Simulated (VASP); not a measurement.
Output of a VASP run:

**OSZICAR**
```
       N       E                     dE             d eps       ncg     rms          rms(c)
DAV:   1    -0.789160684530E+02   -0.78916E+02   -0.64218E-05  3246   0.449E-02    0.283E-02
DAV:   2    -0.789161363998E+02   -0.67947E-04   -0.60316E-04  3748   0.158E-01    0.782E-02
DAV:   3    -0.789160576155E+02    0.78784E-04   -0.31119E-04  3796   0.117E-01    0.761E-03
DAV:   4    -0.789160579667E+02   -0.35114E-06   -0.13707E-05  3366   0.215E-02    0.344E-03
DAV:   5    -0.789160577978E+02    0.16882E-06   -0.14233E-06  2094   0.907E-03
   1 F= -.78916058E+02 E0= -.78915556E+02  d E =-.150470E-02
```

**OUTCAR**
```
------------------------ aborting loop because EDIFF is reached ----------------------------------------
  FORCE on cell =-STRESS in cart. coord.  units (eV):
  Direction    XX          YY          ZZ          XY          YZ          ZX
  --------------------------------------------------------------------------------------
  Total       -8.1717138     -2.9438669     -1.0925716      0.0000000      0.0000000      0.0000000
  in kB      -44.0885903    -15.8829524     -5.8947171      0.0000000      0.0000000      0.0000000
  external PRESSURE =     -21.9554199 kB  Pullay stress =       0.0000000 kB
  volume of cell :      296.96
      direct lattice vectors                 reciprocal lattice vectors
     4.401397194  0.000000000  0.000000000     0.227200581  0.000000000  0.000000000
     0.000000000  2.747386968  0.000000000     0.000000000  0.363982217  0.000000000
     0.000000000  0.000000000 24.557667810     0.000000000  0.000000000  0.040720479
 POSITION                                       TOTAL-FORCE (eV/Angst)
 -----------------------------------------------------------------------------------
      1.10035      1.37369      9.13070         0.000000     -0.000000      0.018844
      3.30105      0.00000      8.42801        -0.000000     -0.000000      0.004689
      1.10035      0.00000     11.45170         0.000000     -0.000000      0.014871
      3.30105      1.37369     10.68400        -0.000000     -0.000000     -0.012332
      1.10035      1.37369     13.87367         0.000000      0.000000      0.012332
      3.30105      0.00000     13.10596        -0.000000     -0.000000     -0.014871
      1.10035      0.00000     16.12966        -0.000000     -0.000000     -0.004689
      3.30105      1.37369     15.42697        -0.000000     -0.000000     -0.018844
 -----------------------------------------------------------------------------------
    total drift:                                0.000000      0.000000      0.000000
  FREE ENERGIE OF THE ION-ELECTRON SYSTEM (eV)
  ---------------------------------------------------
  free  energy   TOTEN  =       -78.9160577978 eV

  energy  without entropy=      -78.9145531000  energy(sigma->0) =      -78.91555623

 total charge

# of ion       s       p       d       tot
------------------------------------------
    1        0.479   6.422   5.093  11.994
    2        0.464   6.305   5.158  11.926
    3        0.469   6.496   5.110  12.075
    4        0.482   6.515   5.111  12.108
    5        0.482   6.515   5.111  12.108
    6        0.469   6.496   5.110  12.075
    7        0.464   6.305   5.158  11.926
    8        0.479   6.422   5.093  11.994
--------------------------------------------------
tot          3.788  51.476  40.944  96.208
```
(Selected blocks of OUTCAR.)

### POSCAR
```
Tc(100) slab
1
    4.4013971944     0.0000000000     0.0000000000
    0.0000000000     2.7473869675     0.0000000000
    0.0000000000     0.0000000000    24.5576678105
Tc
8
Direct
  0.2500000000   0.5000000000   0.3718064279
  0.7500000000   1.0000000000   0.3431925630
  0.2500000000   0.0000000000   0.4663188544
  0.7500000000   0.5000000000   0.4350576287
  0.2500000000   0.5000000000   0.5649423713
  0.7500000000   0.0000000000   0.5336811456
  0.2500000000   0.0000000000   0.6568074370
  0.7500000000   0.5000000000   0.6281935721
```

Task: Reconstruct the remaining input files.

Result: Several could match; the one computed here: the input of the run itself, PBE GGA, plane waves, VASP's PBE PAW potentials (set 64).

### INCAR
```
SYSTEM = Tc(100) slab
PREC = Normal
ENCUT = 400
EDIFF = 1E-6
NELM = 100
ALGO = Normal
LREAL = .FALSE.
LASPH = .TRUE.
ISMEAR = 1
SIGMA = 0.1
GGA = PE
LMAXMIX = 4
LWAVE = .FALSE.
LCHARG = .FALSE.
NELMIN = 4
LDIPOL = .TRUE.
IDIPOL = 3
DIPOL = 0.5 0.5 0.5
LVHAR = .TRUE.
LORBIT = 11
```

File KPOINTS:
```
Automatic mesh
0
Gamma
6 10 1
0 0 0
```

POTCAR, in this order: Tc_pv (PBE.64 set). Program: vasp_std. Read from the step before: WAVECAR.

The cell is a thin slab with vacuum, built from Tc (hcp): (100) face.
